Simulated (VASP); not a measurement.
A convergence study with VASP on CaO (rock salt): a few settings are varied, all else stays as given below, so the limit is that of these other settings. The cell's lengths are 1 % over those of the tabulated start and one atom is moved, so it is off equilibrium.

```
CELL_PARAMETERS angstrom
      0.00000     2.42905     2.42905
      2.42905     0.00000     2.42905
      2.42905     2.42905     0.00000
ATOMIC_POSITIONS crystal
  Ca 0.00000 0.00000 0.00000
  O  0.48753 0.51247 0.51247
```

The numbers are results of PBE GGA, VASP's PBE PAW potentials (set 64) (plane waves; VASP), not measurements. The last row used: ADDGRID = .TRUE., 600 eV cut-off, 11×11×11 Γ-centred mesh, Gaussian smearing of 0.050 eV, potentials Ca_sv O.

Gaps are read on the run's mesh, which can miss a band edge.

| setting | E (eV/atom) | pressure (GPa) | gap on the mesh (eV) | plane waves |
|---|---|---|---|---|
| ADDGRID = unset, ENCUT = 300, PREC = Low | -6.4769 | -26.96 | 3.758 | 346 |
| ADDGRID = unset, ENCUT = 300, PREC = Normal | -6.4761 | -26.92 | 3.758 | 346 |
| ADDGRID = .TRUE., ENCUT = 300, PREC = Normal | -6.4761 | -26.92 | 3.758 | 346 |
| ADDGRID = .TRUE., ENCUT = 300, PREC = Accurate | -6.4747 | -26.94 | 3.758 | 346 |
| ADDGRID = unset, ENCUT = 400, PREC = Low | -6.4115 | -4.42 | 3.705 | 534 |
| ADDGRID = unset, ENCUT = 400, PREC = Normal | -6.4105 | -4.39 | 3.705 | 534 |
| ADDGRID = .TRUE., ENCUT = 400, PREC = Normal | -6.4105 | -4.39 | 3.705 | 534 |
| ADDGRID = .TRUE., ENCUT = 400, PREC = Accurate | (withheld) | -4.42 | (withheld) | 534 |
| ADDGRID = unset, ENCUT = 500, PREC = Low | -6.4009 | -1.15 | 3.692 | 745 |
| ADDGRID = unset, ENCUT = 500, PREC = Normal | -6.3999 | -1.12 | 3.692 | 745 |
| ADDGRID = .TRUE., ENCUT = 500, PREC = Normal | -6.3999 | -1.12 | 3.692 | 745 |
| ADDGRID = .TRUE., ENCUT = 500, PREC = Accurate | -6.3999 | -1.12 | 3.692 | 745 |
| ADDGRID = unset, ENCUT = 600, PREC = Low | (withheld) | -1.15 | 3.693 | 969 |
| ADDGRID = unset, ENCUT = 600, PREC = Normal | -6.4011 | -1.16 | 3.693 | 969 |
| ADDGRID = .TRUE., ENCUT = 600, PREC = Normal | -6.4011 | -1.16 | 3.693 | 969 |
| ADDGRID = .TRUE., ENCUT = 600, PREC = Accurate | -6.4011 | -1.16 | 3.693 | 969 |

Task: What belongs in the gaps?

Result: 
- ADDGRID = .TRUE., ENCUT = 400, PREC = Accurate, E (eV/atom): -6.4101
- ADDGRID = .TRUE., ENCUT = 400, PREC = Accurate, gap on the mesh (eV): 3.706
- ADDGRID = unset, ENCUT = 600, PREC = Low, E (eV/atom): -6.4014

Left out are rungs that failed or repeat a setting and relaxations that didn't move; long series are thinned to 24 rows.

The compound is CaO in the rock salt structure. The cell was not relaxed at this level, it is distorted from the ideal structure.
